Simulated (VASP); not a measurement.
Method: PBE GGA, VASP's PBE PAW potentials (set 64) (plane waves; VASP 6.6.1).

VASP ran on this input.

### INCAR
```
! general
SYSTEM =Pt
PREC   =Accurate
ENCUT  =400
LREAL  =.FALSE.
LASPH  =.TRUE.

! electronic loop
EDIFF  =1E-6
NELM   =100
ALGO   =Damped
LMAXMIX=6

! smearing
ISMEAR =1
SIGMA  =0.1

! functional
GGA    =PE

! ions
ISIF   =2

! output
LWAVE  =.FALSE.
LCHARG =.FALSE.
```

**KPOINTS**
```
Automatic mesh
0
Gamma
15 15 15
0 0 0
```

### POSCAR
```
Pt
3.9191060
  0.0000000000   0.4884846187   0.5000000000
  0.4961136545   0.0000000000   0.5000000000
  0.4961136545   0.4884846187   0.0000000000
Pt
1
direct
  0.0000000000   0.0000000000   0.0000000000
```

POTCAR, in this order: Pt (PBE.64 set). Program: vasp_std.

**Question.** What will the output report for the number of irreducible k-points (NKPTS), number of bands (NBANDS), largest plane-wave count, number of space-group operations, FFT grid (NGX, NGY, NGZ)?

**Answer.** 
```json
{
 "number of irreducible k-points (NKPTS)": "512",
 "number of bands (NBANDS)": "9",
 "largest_plane_wave_count": "279",
 "number_of_space_group_operations": "8",
 "FFT grid (NGX, NGY, NGZ)": "18 × 18 × 18"
}
```

The crystal is fcc Pt with its cell strained to a face-centred orthorhombic one (Fmmm). The cell was not relaxed at this level. The run is one of a series of settings (ALGO = Damped against the base run), some of them coarse on purpose.
